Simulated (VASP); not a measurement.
A VASP calculation is set up with these files.

**INCAR**
```
# general
SYSTEM =Mg2Sn
PREC   =Accurate
ENCUT  =520   # plane-wave cut-off (eV)
LREAL  =.FALSE.
LASPH  =.TRUE.

# electronic loop
EDIFF  =1E-6   # SCF stop (eV)
NELM   =100
ALGO   =Normal   # blocked Davidson
LMAXMIX=4
LMIXTAU=.TRUE.

# smearing
ISMEAR =0   # Gaussian
SIGMA  =0.05

# functional
METAGGA=R2SCAN

# ions
IBRION =2   # conjugate gradients
NSW    =60   # most ionic steps
ISIF   =3   # ions, shape and volume
EDIFFG =-0.02   # ionic stop

# output
LWAVE  =.FALSE.
LCHARG =.FALSE.
```

KPOINTS:
```
Automatic mesh
0
Gamma
5 5 5
0 0 0
```

### POSCAR
```
Mg2Sn
1
   -0.0000000000     3.3717602683     3.3717602683
    3.3717602683     0.0000000000     3.3717602683
    3.3717602683     3.3717602683    -0.0000000000
Mg Sn
2 1
Direct
  0.2500000000   0.2500000000   0.2500000000
  0.7500000000   0.7500000000   0.7500000000
  0.0000000000   0.0000000000   0.0000000000
```

POTCAR, in this order: Mg Sn_d (PBE.64 set). Program: vasp_std.

Problem. Translate this r2SCAN calculation to the unnamed code.

Solution. One equivalent input (not run):
Unnamed-code input:
```yaml
crystal:
  lattice:
    - [0.0000000, 3.3717603, 3.3717603]
    - [3.3717603, 0.0000000, 3.3717603]
    - [3.3717603, 3.3717603, 0.0000000]
  atoms:
    - { symbol: Mg, position: [0.2500000, 0.2500000, 0.2500000] }
    - { symbol: Mg, position: [0.7500000, 0.7500000, 0.7500000] }
    - { symbol: Sn, position: [0.0000000, 0.0000000, 0.0000000] }
kpoints:
  mp_grid: { grid: [5, 5, 5] }
hamiltonian:
  xc: r2scan
  pseudopotentials: { kind: paw }
scf:
  occupations: { method: gaussian, width: 0.05 }
  max_iter: 100
relax:
  max_steps: 60
  f_tol: 0.02
  cell: {}
output: { forces: true, stress: true, eigenvalues: true }
```
The two are equivalent in intent, not identical: each code has its own PAW files, so the cut-off isn't converted (ENCUT is set for VASP's; basis.ecutwfc is left out, and the unnamed code then takes the one that its files recommend); the unnamed code stops its SCF on the density residual and VASP on the energy change (EDIFF).

The compound is Mg2Sn in the antifluorite structure. It was relaxed first. The start is the result of an earlier pass.
